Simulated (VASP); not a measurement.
# AlPF2: single point with PBE+D3(BJ)

Slab: AlPF2, a slab with vacuum.

```xyz
4
Lattice="4.1710 0.0000 0.0000 -2.0855 3.6122 0.0000 0.0000 0.0000 32.0000" Properties=species:S:1:pos:R:3 pbc="T T T"
Al    0.0000    2.4081   16.4162
P     2.0855    1.2041   15.6398
F     0.0000    2.4081   18.1465
F     2.0855    1.2041   13.9365
```

The cell was built by a generator and needn't be a form met in nature.

| Property | Result |
| --- | --- |
| Program | VASP 6.6.1 |
| Task | single point |
| Functional | PBE |
| Dispersion | D3(BJ) |
| Potentials or basis | VASP PAW PBE potentials, release 64 (Al, P, F) |
| Cutoff | 520 eV |
| k mesh | 9 × 9 × 1 |
| Occupations | gaussian, width 0.02 eV |
| Spin | no spin polarisation |
| Dipole correction | yes |
| Further INCAR settings | ALGO = Fast; EDIFF = 1e-07; NBANDS = 19 |

* Largest force: 1.647 eV/Å
* Band gap on the k mesh: 1.61 eV, direct
* Dispersion energy per atom: -0.079 eV
* Ionisation potential of the upper face: 8.46 eV

Forces in eV/Å, atoms in the order of the input:
```
Al   0.000  0.000  0.819
P    0.000  0.000 -0.835
F    0.000  0.000 -1.631
F    0.000  0.000  1.647
```

Levels at points of the mesh, in eV from the valence-band top:
```tsv
k point	band 7	band 8	band 9	band 10	band 11	band 12	band 13	band 14	band 15	band 16
(0.00, 0.00, 0.00)	-3.72	-2.56	-2.56	0.00	0.00	1.61	2.92	5.08	5.08	6.47
```

Wall time 2.9 min on 1 thread of Intel(R) Xeon(R) Platinum 8375C CPU @ 2.90GHz (Ice Lake) (shared host), peak memory 0.6 GiB.
